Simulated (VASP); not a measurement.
Level of theory: PBE GGA, VASP's PBE PAW potentials (set 64) (plane waves; VASP).

VASP input:

File KPOINTS:
```
kpoints
0
gamma
6 6 6
0 0 0.5
```

**POSCAR**
```
HfSi2
7.358690
  0.2499182599  -1.0000000000   0.0000000000
  0.2499182599   1.0000000000   0.0000000000
  0.0000000000   0.0000000000   0.5000873797
Hf Si
2 4
direct
  0.8942600000   0.1057400000   0.2500000000
  0.1057400000   0.8942600000   0.7500000000
  0.2502100000   0.7497900000   0.2500000000
  0.7497900000   0.2502100000   0.7500000000
  0.4471700000   0.5528300000   0.7500000000
  0.5528300000   0.4471700000   0.2500000000
```

INCAR:
```
SYSTEM = HfSi2
PREC = Accurate
ENCUT = 300
EDIFF = 1E-6
NELM = 100
ALGO = Normal
LREAL = .FALSE.
LASPH = .TRUE.
ISMEAR = -1
SIGMA = 0.1
GGA = PE
LMAXMIX = 6
LWAVE = .FALSE.
LCHARG = .FALSE.
ISIF = 2
```

POTCAR, in this order: Hf_pv Si (PBE.64 set). Program: vasp_std.

Problem. What will the output report for the number of irreducible k-points (NKPTS), largest plane-wave count, number of space-group operations, FFT grid (NGX, NGY, NGZ)?

Solution. 
number of irreducible k-points (NKPTS): 39
largest plane-wave count: 1185
number of space-group operations: 8
FFT grid (NGX, NGY, NGZ): 48 × 48 × 24

The structure comes from a computed database's HfSi2 entry; how it stands against other phases isn't given here. The cell was not relaxed at this level. The run is one of a series of settings (KPOINTS 6×6×6 Γ-centred mesh shifted by (0, 0, 0.5) against the base run), some of them coarse on purpose.
